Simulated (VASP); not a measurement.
Calculation: LDA (Ceperley-Alder, Perdew-Zunger), VASP's LDA PAW potentials (set 64) (plane waves; VASP).

VASP input:

POSCAR:
```
Mg3Sb2
1
    2.2599299421    -3.9143136357     0.0000000000
    2.2599299421     3.9143136357    -0.0000000000
    0.0000000000    -0.0000000000     7.0594274601
Mg Sb
3 2
Direct
  0.0000000000   0.0000000000   0.0000000000
  0.3333330000   0.6666670000   0.6336947415
  0.6666670000   0.3333330000   0.3663052585
  0.3333330000   0.6666670000   0.2247127888
  0.6666670000   0.3333330000   0.7752872112
```

INCAR:
```
LASPH=.TRUE.
ISIF=3   # ions, shape and volume
IBRION=2
NELM=100
EDIFF=1E-6
LCHARG=.FALSE.
SIGMA=0.05   # width (eV)
ALGO=Normal   # blocked Davidson
PREC=Accurate
ISMEAR=0
EDIFFG=-0.02   # ionic stop
ENCUT=520   # plane-wave cut-off (eV)
LMAXMIX=4
SYSTEM=Mg3Sb2
LWAVE=.FALSE.
LREAL=.FALSE.   # projection in real space or not
NSW=60   # most ionic steps
```

### KPOINTS
```
kpoints
0
Gamma
  5 5 3
0 0 0
```

POTCAR, in this order: Mg Sb (LDA.64 set). Program: vasp_std.

Output

File OUTCAR:
```
 ion  position               nearest neighbor table
   1  0.000  0.000  0.000-   4 3.05   5 3.05   5 3.05   4 3.05   5 3.05   4 3.05
   2  0.333  0.667  0.634-   5 2.79   5 2.79   5 2.79   4 2.89   3 3.22   3 3.22   3 3.22
   3  0.667  0.333  0.366-   4 2.79   4 2.79   4 2.79   5 2.89   2 3.22   2 3.22   2 3.22
   4  0.333  0.667  0.225-   3 2.79   3 2.79   3 2.79   2 2.89   1 3.05   1 3.05   1 3.05
   5  0.667  0.333  0.775-   2 2.79   2 2.79   2 2.79   3 2.89   1 3.05   1 3.05   1 3.05
  LATTYP: Found a hexagonal cell.
 ALAT       =     4.5198600179
 C/A-ratio  =     1.5618686048
 Subroutine PRICEL returns:
 Original cell was already a primitive cell.
 Subroutine GETGRP returns: Found 12 space group operations
The static configuration has the point symmetry D_3d.
The dynamic configuration has the point symmetry D_3d.
 Subroutine INISYM returns: Found 12 space group operations
 Subroutine IBZKPT returns following result:
 Found     12 irreducible k-points:

 Following reciprocal coordinates:
            Coordinates               Weight
  0.000000  0.000000  0.000000      1.000000
  0.200000  0.000000  0.000000      6.000000
  0.400000  0.000000  0.000000      6.000000
  0.200000  0.200000  0.000000      6.000000
  0.400000  0.200000  0.000000      6.000000
...
```

### OSZICAR
```
       N       E                     dE             d eps       ncg     rms          rms(c)
DAV:   1     0.528912784456E+02    0.52891E+02   -0.52097E+03   288   0.101E+03
DAV:   2    -0.126893933680E+02   -0.65581E+02   -0.60170E+02   340   0.149E+02
DAV:   3    -0.176444981141E+02   -0.49551E+01   -0.46749E+01   384   0.413E+01
DAV:   4    -0.177460992477E+02   -0.10160E+00   -0.10156E+00   328   0.632E+00
DAV:   5    -0.177474840047E+02   -0.13848E-02   -0.13846E-02   360   0.945E-01    0.471E+00
DAV:   6    -0.171688292850E+02    0.57865E+00   -0.79142E-01   316   0.409E+00    0.284E+00
DAV:   7    -0.170408240480E+02    0.12801E+00   -0.50337E-01   352   0.332E+00    0.105E+00
DAV:   8    -0.170353178993E+02    0.55061E-02   -0.33957E-02   300   0.107E+00    0.848E-02
DAV:   9    -0.170349293920E+02    0.38851E-03   -0.19304E-03   356   0.269E-01    0.289E-02
DAV:  10    -0.170349347485E+02   -0.53565E-05   -0.86912E-05   344   0.648E-02    0.294E-02
DAV:  11    -0.170349358686E+02   -0.11201E-05   -0.87674E-06   348   0.187E-02    0.437E-03
DAV:  12    -0.170349359227E+02   -0.54140E-07   -0.99419E-07   208   0.655E-03
   1 F= -.17034936E+02 E0= -.17034207E+02  d E =-.170349E+02
       N       E                     dE             d eps       ncg     rms          rms(c)
DAV:   1    -0.170361189463E+02   -0.11831E-02   -0.16730E-02   344   0.740E-01    0.674E-02
DAV:   2    -0.170358789928E+02    0.23995E-03   -0.85771E-04   324   0.193E-01    0.369E-02
DAV:   3    -0.170357736528E+02    0.10534E-03   -0.23120E-04   356   0.803E-02    0.903E-03
DAV:   4    -0.170357706439E+02    0.30089E-05   -0.21165E-05   312   0.283E-02    0.288E-03
DAV:   5    -0.170357704185E+02    0.22531E-06   -0.15120E-06   236   0.787E-03
   2 F= -.17035770E+02 E0= -.17035081E+02  d E =-.834496E-03
       N       E                     dE             d eps       ncg     rms          rms(c)
DAV:   1    -0.170361132974E+02   -0.34265E-03   -0.81419E-03   340   0.516E-01    0.469E-02
DAV:   2    -0.170359969271E+02    0.11637E-03   -0.41242E-04   328   0.134E-01    0.256E-02
DAV:   3    -0.170359457970E+02    0.51130E-04   -0.11177E-04   352   0.558E-02    0.623E-03
DAV:   4    -0.170359443217E+02    0.14753E-05   -0.10300E-05   312   0.197E-02    0.201E-03
DAV:   5    -0.170359442182E+02    0.10350E-06   -0.71811E-07   188   0.546E-03
   3 F= -.17035944E+02 E0= -.17035298E+02  d E =-.100830E-02
```

**OUTCAR**
```
------------------------ aborting loop because EDIFF is reached ----------------------------------------
  FORCE on cell =-STRESS in cart. coord.  units (eV):
  Direction    XX          YY          ZZ          XY          YZ          ZX
  --------------------------------------------------------------------------------------
  Total        0.0176694      0.0176694      0.0325882     -0.0000000      0.0000000      0.0000000
  in kB        0.2270646      0.2270646      0.4187826     -0.0000000      0.0000000      0.0000000
  external PRESSURE =       0.2909706 kB  Pullay stress =       0.0000000 kB
  volume of cell :      124.68
      direct lattice vectors                 reciprocal lattice vectors
     2.253786695 -3.903673219 -0.000000000     0.221848856 -0.128084492  0.000000000
     2.253786695  3.903673219 -0.000000000     0.221848856  0.128084492 -0.000000000
     0.000000000  0.000000000  7.085423229     0.000000000 -0.000000000  0.141134830
 POSITION                                       TOTAL-FORCE (eV/Angst)
 -----------------------------------------------------------------------------------
      0.00000     -0.00000     -0.00000        -0.000000      0.000000      0.000000
      2.25379      1.30123      4.49109        -0.000000     -0.000000     -0.019948
      2.25379     -1.30123      2.59434        -0.000000      0.000000      0.019948
      2.25379      1.30123      1.58904        -0.000000      0.000000     -0.005538
      2.25379     -1.30123      5.49638         0.000000     -0.000000      0.005538
 -----------------------------------------------------------------------------------
    total drift:                                0.000000      0.000000      0.000000
  FREE ENERGIE OF THE ION-ELECTRON SYSTEM (eV)
  ---------------------------------------------------
  free  energy   TOTEN  =       -17.0359442182 eV

  energy  without entropy=      -17.0346516660  energy(sigma->0) =      -17.03529794

 reached required accuracy - stopping structural energy minimisation
```
(Selected blocks of OUTCAR.)

CONTCAR:
```
Mg3Sb2
   1.00000000000000
     2.2537866953690475   -3.9036732189791277   -0.0000000000000000
     2.2537866953690475    3.9036732189791277   -0.0000000000000000
     0.0000000000000000    0.0000000000000000    7.0854232289444132
  Mg              Sb
     3     2
Direct
     0.0000000000000000    0.0000000000000000    0.0000000000000000
     0.3333330000000032    0.6666669999999968    0.6338489375934703
     0.6666669999999968    0.3333330000000032    0.3661510624065297
     0.3333330000000032    0.6666669999999968    0.2242690606509589
     0.6666669999999968    0.3333330000000032    0.7757309393490410
```

The compound is Mg3Sb2 in the a-la2o3 structure. This run relaxes it. Symmetry was kept, so distortions that lower it aren't found. The k-mesh is coarse (spacing up to 0.32 per Å, 2π included), so the numbers may not be converged in it. The start is the result of an earlier pass.
